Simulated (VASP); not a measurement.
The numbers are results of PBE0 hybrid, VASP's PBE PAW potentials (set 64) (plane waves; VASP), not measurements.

The input files of a VASP run:

**POSCAR**
```
SrTe
1
    0.0000000000     3.3957540859     3.3957540859
    3.3957540859     0.0000000000     3.3957540859
    3.3957540859     3.3957540859     0.0000000000
Sr Te
1 1
Direct
  0.0000000000   0.0000000000   0.0000000000
  0.5000000000   0.5000000000   0.5000000000
```

KPOINTS:
```
Automatic mesh
0
Gamma
6 6 6
0 0 0
```

INCAR:
```
SYSTEM = SrTe
PREC = Accurate
ENCUT = 520
EDIFF = 1E-6
NELM = 60
ALGO = Normal
LREAL = .FALSE.
LASPH = .TRUE.
ISMEAR = 0
SIGMA = 0.05
GGA = PE
AEXX = 0.25
HFRCUT = -1
LHFCALC = .TRUE.
PRECFOCK = Fast
ISYM = 3
LMAXMIX = 4
LWAVE = .FALSE.
LCHARG = .FALSE.
ISIF = 2
```

POTCAR, in this order: Sr_sv Te (PBE.64 set). Program: vasp_std. Read from the step before: WAVECAR.

Output

### OUTCAR
```
 ion  position               nearest neighbor table
   1  0.000  0.000  0.000-   2 3.40   2 3.40   2 3.40   2 3.40   2 3.40   2 3.40
   2  0.500  0.500  0.500-   1 3.40   1 3.40   1 3.40   1 3.40   1 3.40   1 3.40
  LATTYP: Found a face centered cubic cell.
 ALAT       =     6.7915081718
 Subroutine PRICEL returns:
 Original cell was already a primitive cell.
 Subroutine GETGRP returns: Found 48 space group operations
The static configuration has the point symmetry O_h .
The dynamic configuration has the point symmetry O_h .
 Subroutine INISYM returns: Found 48 space group operations
 Subroutine IBZKPT returns following result:
 Found     16 irreducible k-points:

 Following reciprocal coordinates:
            Coordinates               Weight
  0.000000  0.000000  0.000000      1.000000
  0.166667  0.000000  0.000000      8.000000
  0.333333  0.000000  0.000000      8.000000
  0.500000  0.000000  0.000000      4.000000
  0.166667  0.166667  0.000000      6.000000
  0.333333  0.166667  0.000000     24.000000
  0.500000  0.166667  0.000000     24.000000
 -0.333333  0.166667  0.000000     24.000000
 -0.166667  0.166667  0.000000     12.000000
  0.333333  0.333333  0.000000      6.000000
  0.500000  0.333333  0.000000     24.000000
 -0.333333  0.333333  0.000000     12.000000
  0.500000  0.500000  0.000000      3.000000
  0.500000  0.333333  0.166667     24.000000
 -0.333333  0.333333  0.166667     24.000000
 -0.333333  0.500000  0.166667     12.000000
 Subroutine IBZKPT_HF returns following result:
   k-points           NKPTS =     16   k-points in BZ     NKDIM =    216   number of bands    NBANDS=     12
   number of dos      NEDOS =    301   number of ions     NIONS =      2
   total plane-waves  NPLWV =  46656
   dimension x,y,z NGX =    36 NGY =   36 NGZ =   36
   dimension x,y,z NGXF=    72 NGYF=   72 NGZF=   72
   ions per type =               1   1
   PREC   = accura    normal or accurate (medium, high low for compatibility)
   ISTART =      1    job   : 0-new  1-cont  2-samecut
   ICHARG =      0    charge: 1-file 2-atom 10-const
   ISPIN  =      1    spin polarized calculation?
   LNONCOLLINEAR =      F non collinear calculations
   LSORBIT =      F    spin-orbit coupling
   INIWAV =      1    electr: 0-lowe 1-rand  2-diag
   ENCUT  =  520.0 eV  38.22 Ry    6.18 a.u.   8.93  8.93  8.93*2*pi/ulx,y,z
   NELM   =     60;   NELMIN=  2; NELMDL=  0     # of ELM steps
   EDIFF  = 0.1E-05   stopping-criterion for ELM
   LREAL  =      F    real-space projection
   NLSPLINE    = F    spline interpolate recip. space projectors
   LMAXMIX     =    4 max onsite mixed and CHGCAR
   VOSKOWN=      0    Vosko Wilk Nusair interpolation
   EDIFFG = 0.1E-04   stopping-criterion for IOM
   NSW    =      0    number of steps for IOM
   NBLOCK =      1;   KBLOCK =      1    inner block; outer block
   IBRION =     -1    ionic relax: 0-MD 1-quasi-New 2-CG
   NFREE  =      0    steps in history (QN), initial steepest desc. (CG)
   ISIF   =      2    stress and relaxation
   ISYM   =      3    0-nonsym 1-usesym 2-fastsym
   TEIN   =    0.0    initial temperature
   TEBEG  =    0.0;   TEEND  =   0.0 temperature during run
   SMASS  =  -3.00    Nose mass-parameter (am)
   PSTRESS=    0.0 pullay stress
   NELECT =      16.0000    total number of electrons
   EFERMI =   0.00;   METHOD = LEGACY
   ISMEAR =     0;   SIGMA  =   0.05  broadening in eV -4-tet -1-fermi 0-gaus
   IALGO  =     38    algorithm
   LDIAG  =      T    sub-space diagonalisation (order eigenvalues)
   IMIX   =      1    mixing-type and parameters
     AMIX     =   0.40;   BMIX     =  1.00
     AMIX_MAG =   1.60;   BMIX_MAG =  1.00
     AMIN     =   0.10
   GGA     = PE    functional components
   VOSKOWN =     0    Vosko Wilk Nusair interpolation
...
```

File OSZICAR:
```
       N       E                     dE             d eps       ncg     rms          rms(c)
DAV:   1    -0.997669603169E+01   -0.99767E+01   -0.10730E+00   420   0.755E+00    0.995E+00
DAV:   2    -0.998676954193E+01   -0.10074E-01   -0.30784E-02   484   0.136E+00    0.647E+00
DAV:   3    -0.998591014526E+01    0.85940E-03   -0.21880E-03   564   0.368E-01    0.390E+00
DAV:   4    -0.998545376431E+01    0.45638E-03   -0.59534E-04   472   0.172E-01    0.233E+00
DAV:   5    -0.998534304308E+01    0.11072E-03   -0.29627E-04   572   0.105E-01    0.141E+00
DAV:   6    -0.998532021038E+01    0.22833E-04   -0.76004E-05   512   0.540E-02    0.840E-01
DAV:   7    -0.998531447716E+01    0.57332E-05   -0.19802E-05   560   0.292E-02    0.500E-01
DAV:   8    -0.998531354906E+01    0.92810E-06   -0.47042E-06   512   0.140E-02
   1 F= -.99853135E+01 E0= -.99853135E+01  d E =-.228168E-11
```

**OUTCAR**
```
------------------------ aborting loop because EDIFF is reached ----------------------------------------
  FORCE on cell =-STRESS in cart. coord.  units (eV):
  Direction    XX          YY          ZZ          XY          YZ          ZX
  --------------------------------------------------------------------------------------
  Total       -0.6865337     -0.6865337     -0.6865337     -0.0000000      0.0000000     -0.0000000
  in kB      -14.0453876    -14.0453876    -14.0453876     -0.0000000      0.0000000     -0.0000000
  external PRESSURE =     -14.0453876 kB  Pullay stress =       0.0000000 kB
  volume of cell :       78.31
      direct lattice vectors                 reciprocal lattice vectors
     0.000000000  3.395754086  3.395754086    -0.147242700  0.147242700  0.147242700
     3.395754086  0.000000000  3.395754086     0.147242700 -0.147242700  0.147242700
     3.395754086  3.395754086  0.000000000     0.147242700  0.147242700 -0.147242700
 POSITION                                       TOTAL-FORCE (eV/Angst)
 -----------------------------------------------------------------------------------
      0.00000      0.00000      0.00000         0.000000      0.000000      0.000000
      3.39575      3.39575      3.39575         0.000000      0.000000      0.000000
 -----------------------------------------------------------------------------------
    total drift:                                0.000000     -0.000000     -0.000000
  FREE ENERGIE OF THE ION-ELECTRON SYSTEM (eV)
  ---------------------------------------------------
  free  energy   TOTEN  =        -9.9853135491 eV

  energy  without entropy=       -9.9853135491  energy(sigma->0) =       -9.98531355

  exchange ACFDT corr.  =         0.00000000  see jH, gK, PRB 81, 115126
```
(Selected blocks of OUTCAR.)

OUTCAR:
```
 val. band max:        1.5969055058   @ k =   0.0000   0.0000   0.0000

 cond. band min:       4.8337624955   @ k =   0.5000   0.5000   0.0000


 Fermi energy:         1.8146277085

 k-point     1 :       0.0000    0.0000    0.0000
  band No.  band energies     occupation
      1     -35.8197      2.00000
      2     -16.5033      2.00000
      3     -16.5033      2.00000
      4     -16.5033      2.00000
      5      -9.1854      2.00000
      6       1.5969      2.00000
      7       1.5969      2.00000
      8       1.5969      2.00000
      9       5.5693      0.00000
     10       6.5053      0.00000
     11       6.5053      0.00000
     12       6.5053      0.00000

 k-point     2 :       0.1667    0.0000    0.0000
  band No.  band energies     occupation
      1     -35.8188      2.00000
      2     -16.5316      2.00000
      3     -16.5042      2.00000
      4     -16.5042      2.00000
      5      -9.0395      2.00000
      6       0.5555      2.00000
      7       1.2571      2.00000
      8       1.2571      2.00000
      9       6.1623      0.00000
     10       6.8686      0.00000
     11       6.8686      0.00000
     12       7.1392      0.00000

 k-point     3 :       0.3333    0.0000    0.0000
  band No.  band energies     occupation
      1     -35.8171      2.00000
      2     -16.5870      2.00000
      3     -16.5061      2.00000
      4     -16.5061      2.00000
      5      -8.7295      2.00000
      6      -0.8066      2.00000
      7       0.7273      2.00000
      8       0.7273      2.00000
      9       6.4214      0.00000
     10       7.7739      0.00000
     11       7.7739      0.00000
     12       8.7098      0.00000

 k-point     4 :       0.5000    0.0000    0.0000
  band No.  band energies     occupation
      1     -35.8162      2.00000
      2     -16.6141      2.00000
      3     -16.5070      2.00000
      4     -16.5070      2.00000
      5      -8.5585      2.00000
      6      -1.3533      2.00000
...
```

Unless said otherwise, spin-orbit coupling is left out, though it shifts the bands of the heavy elements here.

The compound is SrTe in the rock salt structure. This cell is one point of a volume scan, at 1.03 of the reference volume. The cell's shape comes from a PBE relaxation.
